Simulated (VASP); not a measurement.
# Co (Fd-3m) in VASP: a series of runs

Runs on Co. Level: PBE. Tasks: single point.

All numbers are computed with VASP 6.6.1; they aren't measurements. Logs are shortened: lines on timing, memory, paths and dates and some standing lists are left out, and cuts for length are marked.

### Step 1. The cell of the first run

It takes space group Fd-3m (No. 227, cubic). Conventional cell: a = 4.484 Å, b = 4.484 Å, c = 4.484 Å, α = 90.00°, β = 90.00°, γ = 90.00°. Within 2.6 Å of Co (site symmetry -43m) lie 4 Co at 1.94 Å.

This isn't the form of Co at room conditions, which is hcp.

### Step 2. Single point, PBE, collinear spin, ferromagnetic start

File INCAR:

```
PREC     = Accurate       # precision mode
ENCUT    = 520            # plane-wave cutoff, eV
EDIFF    = 1E-7           # SCF threshold, eV
ISMEAR   = -1             # smearing method
SIGMA    = 0.05           # smearing width, eV
LREAL    = False          # projectors in reciprocal space
LASPH    = True           # aspherical terms in the spheres
NELM     = 150            # most SCF steps
ALGO     = Normal         # electronic algorithm
ISIF     = 2              # what is computed and relaxed
LWAVE    = False          # write WAVECAR
LCHARG   = False          # write CHGCAR
ISPIN    = 2              # spin polarisation
MAGMOM   = 1.7 1.7        # initial moments
LORBIT   = 11             # projections on sites
LMAXMIX  = 4              # l up to which the mixer works
GGA      = PE             # functional
NBANDS   = 20             # bands
```

File KPOINTS:

```
Automatic mesh
0
Gamma
  15 15 15
```

File POSCAR:

```
Co
1.0
    0.0000000000      2.2421532927      2.2421532927
    2.2421532927      0.0000000000      2.2421532927
    2.2421532927      2.2421532927      0.0000000000
Co
2
Direct
   -0.1250000000     -0.1250000000     -0.1250000000
    0.1250000000      0.1250000000      0.1250000000
```

Potentials or basis: VASP PAW PBE potentials, release 64 (Co).

Started as:

```console
$ cat potpaw_PBE.64/Co/POTCAR > POTCAR
$ mpirun -np 1 vasp_std > vasp.out
```

OUTCAR:

```text
PREC = Accurate
   ENCUT = 520
   EDIFF = 1E-7
   ISMEAR = -1
   LREAL = False
   LASPH = True
   NELM = 150
   ISIF = 2
   ISPIN = 2
   LORBIT = 11
   GGA = PE

 ion  position               nearest neighbor table
   1  0.875  0.875  0.875-   2 1.94   2 1.94   2 1.94   2 1.94
   2  0.125  0.125  0.125-   1 1.94   1 1.94   1 1.94   1 1.94

  LATTYP: Found a face centered cubic cell.
 ALAT       =     4.4843065854

  Lattice vectors:

 A1 = (   0.0000000000,   2.2421532927,   2.2421532927)
 A2 = (   2.2421532927,   0.0000000000,   2.2421532927)
 A3 = (   2.2421532927,   2.2421532927,   0.0000000000)

Analysis of symmetry for initial positions (statically):
=====================================================================
 Subroutine PRICEL returns:
 Original cell was already a primitive cell.

 Routine SETGRP: Setting up the symmetry group for a
 face centered cubic supercell.

 Subroutine GETGRP returns: Found 48 space group operations
 (whereof 12 operations were pure point group operations)
 out of a pool of 48 trial point group operations.

The static configuration has the point symmetry D_3d.
 The point group associated with its full space group is O_h .

Analysis of symmetry for dynamics (positions and initial velocities):
=====================================================================
 Subroutine PRICEL returns:
 Original cell was already a primitive cell.

 Routine SETGRP: Setting up the symmetry group for a
 face centered cubic supercell.

 Subroutine GETGRP returns: Found 48 space group operations
 (whereof 12 operations were pure point group operations)
 out of a pool of 48 trial point group operations.

The dynamic configuration has the point symmetry D_3d.
 The point group associated with its full space group is O_h .

Analysis of structural, dynamic, and magnetic symmetry:
=====================================================================
 Subroutine PRICEL returns:
 Original cell was already a primitive cell.

 Routine SETGRP: Setting up the symmetry group for a
 face centered cubic supercell.

 Subroutine GETGRP returns: Found 48 space group operations
 (whereof 12 operations were pure point group operations)
 out of a pool of 48 trial point group operations.

The overall configuration has the point symmetry D_3d.
 The point group associated with its full space group is O_h .

 Subroutine INISYM returns: Found 48 space group operations
 (whereof 12 operations are pure point group operations),
[... 115 lines left out ...]
     AMIX     =   0.40;   BMIX     =  1.00
     AMIX_MAG =   1.60;   BMIX_MAG =  1.00
  volume/ion in A,a.u.               =      11.27        76.07
  Fermi-wavevector in a.u.,A,eV,Ry     =   1.518764  2.870048 31.383808  2.306645
  Thomas-Fermi vector in A             =   2.627841
   LORBIT       =     11    0 simple, 1 ext, 2 COOP (PROOUT), +10 PAW based schemes
   GGA     = PE    functional components
   LHFCALC =     F    Hartree Fock is set to
   AEXX    =    0.0000 exact exchange contribution
   IVDW    =     0    specifies the selected vdW correction
   LEPSILON=     F    determine dielectric tensor
   LRPA    =     F    only Hartree local field effects (RPA)
 spin polarized calculation
  energy-cutoff  :      520.00
  volume of cell :       22.54
 maximum number of plane-waves:       620
   NGX = 11   NGY = 11   NGZ = 11

 number of electron      18.0000011 magnetization       0.0000108

 Free energy of the ion-electron system (eV)
  ---------------------------------------------------
  ext. energy  EPLUGINS =         0.00000000
  ---------------------------------------------------
  free energy    TOTEN  =       -10.32608794 eV

  energy without entropy =      -10.30198889  energy(sigma->0) =      -10.31403841

 E-fermi :  10.0677     XC(G=0): -12.8760

 val. band max:       10.0673838609   @ k =  -0.1333   0.2000   0.0667
 cond. band min:      10.0744127447   @ k =  -0.2667   0.3333   0.1333
 fundamental gap:      0.0070288838
 Fermi energy:        10.0676794959

 spin component 1

 k-point     1 :       0.0000    0.0000    0.0000
  band No.  band energies     occupation
      1       1.5206      1.00000
      2       5.6215      1.00000
      3       5.6215      1.00000
      4       6.0732      1.00000
      5       6.0732      1.00000
      6       6.0732      1.00000
[... 541 lines left out ...]
     19      32.4156      0.00000
     20      32.5668      0.00000

 [... further k-points ...]

 spin component 2

 k-point     1 :       0.0000    0.0000    0.0000
  band No.  band energies     occupation
      1       1.5206      1.00000
      2       5.6215      1.00000
      3       5.6215      1.00000
      4       6.0732      1.00000
      5       6.0732      1.00000
      6       6.0732      1.00000
[... 541 lines left out ...]
     19      32.4156      0.00000
     20      32.5668      0.00000

 [... further k-points ...]

------------------------ aborting loop because EDIFF is reached ----------------------------------------

  FORCE on cell =-STRESS in cart. coord.  units (eV):
  Direction    XX          YY          ZZ          XY          YZ          ZX
  --------------------------------------------------------------------------------------
  -------------------------------------------------------------------------------------
  Total        8.9279346      8.9279346      8.9279346     -0.0000000      0.0000000     -0.0000000
  in kB      634.5059290    634.5059290    634.5059290     -0.0000000      0.0000000     -0.0000000
  external PRESSURE =     634.5059290 kB  Pullay stress =       0.0000000 kB

 VOLUME and BASIS-vectors are now :
 -----------------------------------------------------------------------------
  energy-cutoff  :      520.00
  volume of cell :       22.54
      direct lattice vectors                 reciprocal lattice vectors
     0.000000000  2.242153293  2.242153293    -0.222999918  0.222999918  0.222999918
     2.242153293  0.000000000  2.242153293     0.222999918 -0.222999918  0.222999918
     2.242153293  2.242153293  0.000000000     0.222999918  0.222999918 -0.222999918

 POSITION                                       TOTAL-FORCE (eV/Angst)
 -----------------------------------------------------------------------------------
      3.92377      3.92377      3.92377        -0.000000      0.000000     -0.000000
      0.56054      0.56054      0.56054         0.000000     -0.000000      0.000000
 -----------------------------------------------------------------------------------
    total drift:                                0.000000      0.000000      0.000000

  FREE ENERGIE OF THE ION-ELECTRON SYSTEM (eV)
  ---------------------------------------------------
  free  energy   TOTEN  =       -10.3260879369 eV

  energy  without entropy=      -10.3019888889  energy(sigma->0) =      -10.31403841

 total charge

# of ion       s       p       d       tot
------------------------------------------
    1        0.663   0.609   7.601   8.873
    2        0.663   0.609   7.601   8.873
--------------------------------------------------
tot          1.326   1.219  15.202  17.747

 magnetization (x)

# of ion       s       p       d       tot
------------------------------------------
    1        0.000   0.000   0.000   0.000
    2        0.000   0.000   0.000   0.000
--------------------------------------------------
tot          0.000   0.000   0.000   0.000
```

OSZICAR:

```text
N       E                     dE             d eps       ncg     rms          rms(c)
DAV:   1     0.946812291386E+02    0.94681E+02   -0.78926E+03 10032   0.119E+03
DAV:   2    -0.567011344451E+01   -0.10035E+03   -0.89118E+02  9704   0.219E+02
DAV:   3    -0.107994607661E+02   -0.51293E+01   -0.49466E+01 10824   0.606E+01
DAV:   4    -0.108762864697E+02   -0.76826E-01   -0.76763E-01 11732   0.662E+00
DAV:   5    -0.108786302384E+02   -0.23438E-02   -0.23436E-02 11504   0.112E+00    0.154E+01
DAV:   6    -0.104734099601E+02    0.40522E+00   -0.36507E+00 11400   0.351E+01    0.457E+00
DAV:   7    -0.103485181950E+02    0.12489E+00   -0.54582E-01 12112   0.129E+01    0.330E+00
DAV:   8    -0.103260193318E+02    0.22499E-01   -0.35446E-02 13944   0.279E+00    0.711E-01
DAV:   9    -0.103258019529E+02    0.21738E-03   -0.28797E-03 11720   0.540E-01    0.367E-01
DAV:  10    -0.103259890843E+02   -0.18713E-03   -0.51234E-04 14516   0.286E-01    0.117E-01
DAV:  11    -0.103260707013E+02   -0.81617E-04   -0.67190E-05 13044   0.118E-01    0.597E-02
DAV:  12    -0.103260842345E+02   -0.13533E-04   -0.20281E-05 13928   0.615E-02    0.128E-02
DAV:  13    -0.103260860736E+02   -0.18391E-05   -0.16250E-06 10740   0.123E-02    0.115E-02
DAV:  14    -0.103260871982E+02   -0.11246E-05   -0.68759E-07 12544   0.131E-02    0.478E-03
DAV:  15    -0.103260878373E+02   -0.63908E-06   -0.30472E-07  9684   0.761E-03    0.111E-03
DAV:  16    -0.103260879369E+02   -0.99601E-07   -0.45134E-08  5340   0.239E-03
   1 F= -.10326088E+02 E0= -.10314038E+02  d E =-.240990E-01  mag=    -0.0001
```

Wall time 2.3 min (1 thread of Intel Xeon 8259CL, shared host); peak memory 0.2 GiB.

Results:

| Property | Result |
| --- | --- |
| Free energy | -10.3261 eV |
| Pressure | 63.5 GPa |
| Band gap on the k mesh | zero (filled and empty bands overlap) |
| Net moment | 0.00 μB per cell |
| Valence electrons inside the program's atomic spheres | Co 8.87 |

Caveat: the cell stands under pressure; the moments typed at the start vanished in this run.

### Step 3. Single point, PBE, collinear spin, ferromagnetic start

File INCAR:

```
  PREC = Accurate
  ENCUT = 520
  EDIFF = 1E-6
  ISMEAR = -1
  SIGMA = 0.05
  LREAL = F
  LASPH = T
  NELM = 150
  ALGO = Normal
  ISIF = 2
  LWAVE = F
  LCHARG = F
  ISPIN = 2
  MAGMOM = 1.7 1.7
  LORBIT = 11
  LMAXMIX = 4
  GGA = PE
  NBANDS = 20
```

File KPOINTS:

```
regular mesh
0
Gamma
  15 15 15
```

File POSCAR:

```
Co
1.0
    0.0000000000      2.2416108602      2.2416108602
    2.2416108602      0.0000000000      2.2416108602
    2.2416108602      2.2416108602      0.0000000000
Co
2
Direct
   -0.1250000000     -0.1250000000     -0.1250000000
    0.1250000000      0.1250000000      0.1250000000
```

Potentials or basis: VASP PAW PBE potentials, release 64 (Co).

Started as:

```console
$ cat potpaw_PBE.64/Co/POTCAR > POTCAR
$ mpirun -np 1 vasp_std > vasp.out
```

Run time: 2.2 min. Hardware: 1 thread of Intel Xeon 8259CL, shared host; peak memory 0.2 GiB.

The run converged. Its results:

```yaml
Free_energy: -10.3196 eV
Pressure: 63.7 GPa
Band_gap_on_the_k_mesh: zero (filled and empty bands overlap)
Net_moment: 0.00 μB per cell
Valence_electrons_inside_the_program's_atomic_spheres: Co 8.88
```

Levels at points of the mesh, in eV from the Fermi level:
Spin up:
| k point | band 6 | band 7 | band 8 | band 9 | band 10 | band 11 | band 12 | band 13 |
| --- | --- | --- | --- | --- | --- | --- | --- | --- |
| (0.00, 0.00, 0.00) | -4.00 | -1.53 | -1.53 | -1.53 | 0.47 | 0.47 | 16.05 | 16.05 |
Spin down:
```csv
k point,band 7,band 8,band 9,band 10,band 11,band 12
"(0.00, 0.00, 0.00)",-1.53,-1.53,-1.53,0.47,0.47,16.05
```

Caveat: the cell stands under pressure; the moments typed at the start vanished in this run.
